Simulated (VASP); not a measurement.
Level of theory: PBEsol GGA, VASP's PBE PAW potentials (set 64) (plane waves; VASP 6.6.1).

A VASP calculation is set up with these files.

File POSCAR:
```
EuTe
1.0
  3.8548085126  -2.2363058169  -0.3158117084
  3.8548085126   2.2363058169  -0.3158117084
 -1.9807465562   0.0000000000   7.4872581265
Eu Te
2 2
Cartesian
 -0.0533422999   1.1181529084   7.3293522723
  4.7918394908   1.1181529084   3.2699115007
  3.3596218736  -1.1156179860   1.5560028232
  2.3692485955   1.1156179860   5.2996318865
```

### INCAR
```
! general
SYSTEM   =  EuTe
PREC     =  Accurate
ENCUT    =  480   ! plane-wave cut-off (eV)
LREAL    =  .False.   ! projection in real space or not
LASPH    =  .True.   ! aspherical one-centre terms

! electronic loop
EDIFF    =  1E-7   ! SCF stop (eV)
NELM     =  100   ! most electronic steps
ALGO     =  Normal   ! blocked Davidson
LMAXMIX  =  6   ! l cut-off of mixed one-centre charges

! smearing
ISMEAR   =  0   ! Gaussian
SIGMA    =  0.05   ! width (eV)

! functional
GGA      =  PS   ! PBEsol

! ions
ISIF     =  2   ! forces and stress, cell fixed

! output
LWAVE    =  .False.
LCHARG   =  .False.
```

### KPOINTS
```
K-points
0
gamma
  6 6 4
0 0 0
```

POTCAR, in this order: Eu_2 Te (PBE.64 set). Program: vasp_std.

The 4f electrons are frozen in the core of the lanthanide potential, so 4f levels, which can set the real gap, and their magnetism are missing.

**Question.** What does the run give for the energy per atom (σ→0), pressure?

**Answer.** 
The energy per atom (σ→0) is -4.663 eV/atom and the pressure comes out as 2.11 GPa.

File OSZICAR:
```
...
DAV:   8    -0.186524800582E+02    0.49613E-02   -0.29596E-02  2408   0.943E-01    0.132E-01
DAV:   9    -0.186526597825E+02   -0.17972E-03   -0.11469E-03  3048   0.258E-01    0.885E-02
DAV:  10    -0.186526775967E+02   -0.17814E-04   -0.92193E-05  2400   0.520E-02    0.374E-02
DAV:  11    -0.186526882549E+02   -0.10658E-04   -0.16486E-05  2824   0.333E-02    0.885E-03
DAV:  12    -0.186526884114E+02   -0.15653E-06   -0.76537E-07  2368   0.564E-03    0.793E-03
DAV:  13    -0.186526882216E+02    0.18983E-06   -0.30498E-07  2112   0.359E-03    0.994E-04
DAV:  14    -0.186526882405E+02   -0.18940E-07   -0.15003E-08  1376   0.173E-03
   1 F= -.18652688E+02 E0= -.18652688E+02  d E =-.204792E-12
```

The structure was generated: EuTe was started in the tenorite type (C2/c), but the cell used here is almost exactly rock salt, with six neighbours at 3.16 Å around each atom. This cell was strained or had an atom moved on purpose.
